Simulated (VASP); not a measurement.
Computed with PBEsol GGA, VASP's PBE PAW potentials (set 64) (plane waves; VASP).

A VASP calculation is set up with these files.

KPOINTS:
```
Automatic mesh
0
Gamma
9 9 9
0 0 0
```

### INCAR
```
ALGO = Normal
EDIFF = 1E-6
EDIFFG = -0.01
ENCUT = 520
GGA = PS
IBRION = 2
ISIF = 3
ISMEAR = 0
LASPH = .True.
LCHARG = .False.
LMAXMIX = 4
LREAL = .False.
LWAVE = .False.
NELM = 100
NSW = 60
PREC = Accurate
SIGMA = 0.05
SYSTEM = GaN
```

### POSCAR
```
GaN
1
    0.0000000000     2.2285720000     2.2285720000
    2.2285720000     0.0000000000     2.2285720000
    2.2285720000     2.2285720000     0.0000000000
Ga N
1 1
Direct
  0.0000000000   0.0000000000   0.0000000000
  0.2500000000   0.2500000000   0.2500000000
```

POTCAR, in this order: Ga_d N (PBE.64 set). Program: vasp_std.

What VASP printed:

### OUTCAR
```
 ion  position               nearest neighbor table
   1  0.000  0.000  0.000-   2 1.93   2 1.93   2 1.93   2 1.93
   2  0.250  0.250  0.250-   1 1.93   1 1.93   1 1.93   1 1.93
  LATTYP: Found a face centered cubic cell.
 ALAT       =     4.4571440000
 Subroutine PRICEL returns:
 Original cell was already a primitive cell.
 Subroutine GETGRP returns: Found 24 space group operations
The static configuration has the point symmetry T_d .
The dynamic configuration has the point symmetry T_d .
 Subroutine INISYM returns: Found 24 space group operations
 Subroutine IBZKPT returns following result:
 Found     35 irreducible k-points:

 Following reciprocal coordinates:
            Coordinates               Weight
  0.000000  0.000000  0.000000      1.000000
  0.111111  0.000000  0.000000      8.000000
  0.222222  0.000000  0.000000      8.000000
  0.333333  0.000000  0.000000      8.000000
  0.444444  0.000000  0.000000      8.000000
  0.111111  0.111111  0.000000      6.000000
  0.222222  0.111111  0.000000     24.000000
  0.333333  0.111111  0.000000     24.000000
  0.444444  0.111111  0.000000     24.000000
 -0.444444  0.111111  0.000000     24.000000
 -0.333333  0.111111  0.000000     24.000000
 -0.222222  0.111111  0.000000     24.000000
 -0.111111  0.111111  0.000000     12.000000
  0.222222  0.222222  0.000000      6.000000
  0.333333  0.222222  0.000000     24.000000
  0.444444  0.222222  0.000000     24.000000
 -0.444444  0.222222  0.000000     24.000000
 -0.333333  0.222222  0.000000     24.000000
 -0.222222  0.222222  0.000000     12.000000
  0.333333  0.333333  0.000000      6.000000
  0.444444  0.333333  0.000000     24.000000
 -0.444444  0.333333  0.000000     24.000000
 -0.333333  0.333333  0.000000     12.000000
  0.444444  0.444444  0.000000      6.000000
 -0.444444  0.444444  0.000000     12.000000
  0.333333  0.222222  0.111111     24.000000
  0.444444  0.222222  0.111111     48.000000
 -0.444444  0.222222  0.111111     48.000000
  0.444444  0.333333  0.111111     24.000000
 -0.444444  0.333333  0.111111     48.000000
 -0.333333  0.333333  0.111111     48.000000
 -0.222222  0.333333  0.111111     24.000000
 -0.444444  0.444444  0.111111     24.000000
 -0.333333  0.444444  0.111111     24.000000
 -0.333333  0.444444  0.222222     24.000000
   k-points           NKPTS =     35   k-points in BZ     NKDIM =     35   number of bands    NBANDS=     13
   number of dos      NEDOS =    301   number of ions     NIONS =      2
   total plane-waves  NPLWV =  13824
   dimension x,y,z NGX =    24 NGY =   24 NGZ =   24
   dimension x,y,z NGXF=    48 NGYF=   48 NGZF=   48
   ions per type =               1   1
   PREC   = accura    normal or accurate (medium, high low for compatibility)
   ISTART =      0    job   : 0-new  1-cont  2-samecut
   ICHARG =      2    charge: 1-file 2-atom 10-const
   ISPIN  =      1    spin polarized calculation?
   LNONCOLLINEAR =      F non collinear calculations
   LSORBIT =      F    spin-orbit coupling
   INIWAV =      1    electr: 0-lowe 1-rand  2-diag
   ENCUT  =  520.0 eV  38.22 Ry    6.18 a.u.   5.86  5.86  5.86*2*pi/ulx,y,z
   NELM   =    100;   NELMIN=  2; NELMDL= -5     # of ELM steps
   EDIFF  = 0.1E-05   stopping-criterion for ELM
   LREAL  =      F    real-space projection
   NLSPLINE    = F    spline interpolate recip. space projectors
   LMAXMIX     =    4 max onsite mixed and CHGCAR
   VOSKOWN=      0    Vosko Wilk Nusair interpolation
   EDIFFG = -.1E-01   stopping-criterion for IOM
   NSW    =     60    number of steps for IOM
   NBLOCK =      1;   KBLOCK =     60    inner block; outer block
   IBRION =      2    ionic relax: 0-MD 1-quasi-New 2-CG
...
```

OSZICAR:
```
       N       E                     dE             d eps       ncg     rms          rms(c)
DAV:   1     0.872399908250E+02    0.87240E+02   -0.98510E+03   958   0.254E+03
DAV:   2    -0.813278615295E+01   -0.95373E+02   -0.89631E+02  1075   0.359E+02
DAV:   3    -0.148719255840E+02   -0.67391E+01   -0.67009E+01  1030   0.878E+01
DAV:   4    -0.149770204965E+02   -0.10509E+00   -0.10505E+00  1066   0.117E+01
DAV:   5    -0.149787248623E+02   -0.17044E-02   -0.17043E-02  1011   0.134E+00    0.733E+00
DAV:   6    -0.131433530821E+02    0.18354E+01   -0.51982E+00  1390   0.497E+01    0.265E+00
DAV:   7    -0.131342112144E+02    0.91419E-02   -0.32208E-01   910   0.707E+00    0.173E+00
DAV:   8    -0.131164870495E+02    0.17724E-01   -0.58576E-02  1083   0.361E+00    0.674E-01
DAV:   9    -0.131125904769E+02    0.38966E-02   -0.17663E-02  1382   0.331E+00    0.155E-01
DAV:  10    -0.131126784872E+02   -0.88010E-04   -0.15945E-03  1158   0.681E-01    0.622E-02
DAV:  11    -0.131126432698E+02    0.35217E-04   -0.18791E-04  1360   0.258E-01    0.105E-02
DAV:  12    -0.131126455148E+02   -0.22449E-05   -0.15082E-05   995   0.540E-02    0.421E-03
DAV:  13    -0.131126453967E+02    0.11809E-06   -0.51655E-07   510   0.791E-03
   1 F= -.13112645E+02 E0= -.13112645E+02  d E =-.131126E+02
       N       E                     dE             d eps       ncg     rms          rms(c)
DAV:   1    -0.135055291602E+02   -0.39288E+00   -0.55347E+00  1055   0.697E+01    0.376E+00
DAV:   2    -0.132021109353E+02    0.30342E+00   -0.48090E-01  1105   0.223E+01    0.173E+00
DAV:   3    -0.131227190238E+02    0.79392E-01   -0.10390E-01  1085   0.128E+01    0.384E-01
DAV:   4    -0.131137742388E+02    0.89448E-02   -0.12833E-02  1119   0.167E+00    0.773E-02
DAV:   5    -0.131135196843E+02    0.25455E-03   -0.21880E-04  1178   0.209E-01    0.322E-02
DAV:   6    -0.131135162546E+02    0.34297E-05   -0.31749E-05  1112   0.127E-01    0.102E-02
DAV:   7    -0.131135149531E+02    0.13015E-05   -0.31662E-06   791   0.295E-02    0.213E-03
DAV:   8    -0.131135147110E+02    0.24207E-06   -0.10386E-06   475   0.355E-02
   2 F= -.13113515E+02 E0= -.13113515E+02  d E =-.869314E-03
       N       E                     dE             d eps       ncg     rms          rms(c)
DAV:   1    -0.132197363324E+02   -0.10622E+00   -0.12769E+00  1070   0.316E+01    0.192E+00
DAV:   2    -0.131425983380E+02    0.77138E-01   -0.13209E-01  1110   0.124E+01    0.844E-01
DAV:   3    -0.131244750336E+02    0.18123E-01   -0.19964E-02  1110   0.542E+00    0.219E-01
DAV:   4    -0.131220226319E+02    0.24524E-02   -0.28570E-03  1178   0.861E-01    0.139E-02
DAV:   5    -0.131220376500E+02   -0.15018E-04   -0.16459E-04  1060   0.169E-01    0.148E-02
DAV:   6    -0.131220346800E+02    0.29700E-05   -0.44103E-06   953   0.246E-02    0.949E-03
DAV:   7    -0.131220340794E+02    0.60054E-06   -0.12952E-06   515   0.203E-02
   3 F= -.13122034E+02 E0= -.13122034E+02  d E =-.938868E-02
```

File OUTCAR:
```
------------------------ aborting loop because EDIFF is reached ----------------------------------------
  FORCE on cell =-STRESS in cart. coord.  units (eV):
  Direction    XX          YY          ZZ          XY          YZ          ZX
  --------------------------------------------------------------------------------------
  Total       -0.0082450     -0.0082450     -0.0082450      0.0000000      0.0000000      0.0000000
  in kB       -0.5812682     -0.5812682     -0.5812682      0.0000000      0.0000000      0.0000000
  external PRESSURE =      -0.5812682 kB  Pullay stress =       0.0000000 kB
  volume of cell :       22.73
      direct lattice vectors                 reciprocal lattice vectors
    -0.000000000  2.248186046  2.248186046    -0.222401523  0.222401523  0.222401523
     2.248186046 -0.000000000  2.248186046     0.222401523 -0.222401523  0.222401523
     2.248186046  2.248186046  0.000000000     0.222401523  0.222401523 -0.222401523
  FREE ENERGIE OF THE ION-ELECTRON SYSTEM (eV)
  ---------------------------------------------------
  free  energy   TOTEN  =       -13.1220340794 eV

  energy  without entropy=      -13.1220340794  energy(sigma->0) =      -13.12203408

 reached required accuracy - stopping structural energy minimisation
```
(Selected blocks of OUTCAR.)

File CONTCAR:
```
GaN
   1.00000000000000
    -0.0000000000000000    2.2481860463184704    2.2481860463184704
     2.2481860463184704   -0.0000000000000000    2.2481860463184704
     2.2481860463184704    2.2481860463184704    0.0000000000000000
  Ga              N
     1     1
Direct
     0.0000000000000000    0.0000000000000000    0.0000000000000000
     0.2500000000000000    0.2500000000000000    0.2500000000000000
```

Energy and stress use the plane-wave basis of the starting cell.

The structure was generated: GaN was put into the zinc blende type (F-43m), which need not be its known phase. This run relaxes it. Symmetry was kept, so distortions that lower it aren't found.
